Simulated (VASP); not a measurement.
Computed with PBE GGA, VASP's PBE PAW potentials (set 64) (plane waves; VASP).

VASP input:

INCAR:
```
LCHARG = .False.
LMAXMIX = 4
NELM = 100
ISMEAR = -1
LREAL = .False.   ! projection in real space or not
SYSTEM = SnS
ENCUT = 300
LASPH = .True.
LWAVE = .False.
PREC = Accurate
EDIFF = 1E-6   ! SCF stop (eV)
SIGMA = 0.05   ! width (eV)
ALGO = Normal   ! blocked Davidson
ISIF = 2
GGA = PE
```

**POSCAR**
```
SnS
1.0
 11.3726540000   0.0000000000   0.0000000000
  0.0000000000   3.9501330000   0.0000000000
  0.0000000000   0.0000000000   4.5251040000
Sn S
4 4
Cartesian
  7.0695829060   0.9875332500   1.6722069322
  4.3030710940   2.9625997500   2.8528970678
  9.9893980940   2.9625997500   3.9347589322
  1.3832559060   0.9875332500   0.5903450678
  3.9519972650   0.9875332500   0.0479661024
  7.4206567350   2.9625997500   4.4771378976
  1.7343297350   2.9625997500   2.3105181024
  9.6383242650   0.9875332500   2.2145858976
```

File KPOINTS:
```
Automatic mesh
0
Gamma
2 4 3
0 0 0
```

POTCAR, in this order: Sn_d S (PBE.64 set). Program: vasp_std.

What VASP printed:

File OSZICAR:
```
       N       E                     dE             d eps       ncg     rms          rms(c)
DAV:   1     0.742059605942E+03    0.74206E+03   -0.27884E+04  1216   0.157E+03
DAV:   2     0.851697080222E+02   -0.65689E+03   -0.63839E+03  1176   0.485E+02
DAV:   3    -0.302100740421E+02   -0.11538E+03   -0.11090E+03  1456   0.180E+02
DAV:   4    -0.365455280129E+02   -0.63355E+01   -0.62840E+01  1344   0.446E+01
DAV:   5    -0.367863922134E+02   -0.24086E+00   -0.24069E+00  1472   0.858E+00    0.119E+01
DAV:   6    -0.354191658140E+02    0.13672E+01   -0.32232E+00  1608   0.806E+00    0.801E+00
DAV:   7    -0.354305503801E+02   -0.11385E-01   -0.10010E+00  1448   0.332E+00    0.285E+00
DAV:   8    -0.354224818513E+02    0.80685E-02   -0.10574E-01  1528   0.195E+00    0.479E-01
DAV:   9    -0.354228897460E+02   -0.40789E-03   -0.14035E-02  1384   0.711E-01    0.161E-01
DAV:  10    -0.354230977458E+02   -0.20800E-03   -0.11476E-03  1432   0.156E-01    0.100E-01
DAV:  11    -0.354232263012E+02   -0.12856E-03   -0.29241E-04  1624   0.858E-02    0.278E-02
DAV:  12    -0.354232215222E+02    0.47790E-05   -0.60115E-05  1496   0.358E-02    0.114E-02
DAV:  13    -0.354232254433E+02   -0.39211E-05   -0.10370E-05  1080   0.176E-02    0.451E-03
DAV:  14    -0.354232256015E+02   -0.15815E-06   -0.12548E-06   848   0.770E-03
   1 F= -.35423226E+02 E0= -.35423225E+02  d E =-.451360E-06
```

### OUTCAR
```
------------------------ aborting loop because EDIFF is reached ----------------------------------------
  FORCE on cell =-STRESS in cart. coord.  units (eV):
  Direction    XX          YY          ZZ          XY          YZ          ZX
  --------------------------------------------------------------------------------------
  Total        1.7589438      1.8471259      0.6026162      0.0000000      0.0000000      0.0000000
  in kB       13.8631026     14.5581091      4.7495153      0.0000000      0.0000000      0.0000000
  external PRESSURE =      11.0569090 kB  Pullay stress =       0.0000000 kB
  volume of cell :      203.28
      direct lattice vectors                 reciprocal lattice vectors
    11.372654000  0.000000000  0.000000000     0.087930223  0.000000000  0.000000000
     0.000000000  3.950133000  0.000000000     0.000000000  0.253156033  0.000000000
     0.000000000  0.000000000  4.525104000     0.000000000  0.000000000  0.220989396
  FREE ENERGIE OF THE ION-ELECTRON SYSTEM (eV)
  ---------------------------------------------------
  free  energy   TOTEN  =       -35.4232256015 eV

  energy  without entropy=      -35.4232251501  energy(sigma->0) =      -35.42322538
```
(Selected blocks of OUTCAR.)

At this cut-off the stress carries a Pulay error, which pulls relaxed volumes low.

The structure comes from a computed database's SnS entry; how it stands against other phases isn't given here. The cell was not relaxed at this level. The k-mesh is coarse (spacing up to 0.46 per Å, 2π included), so the numbers may not be converged in it.
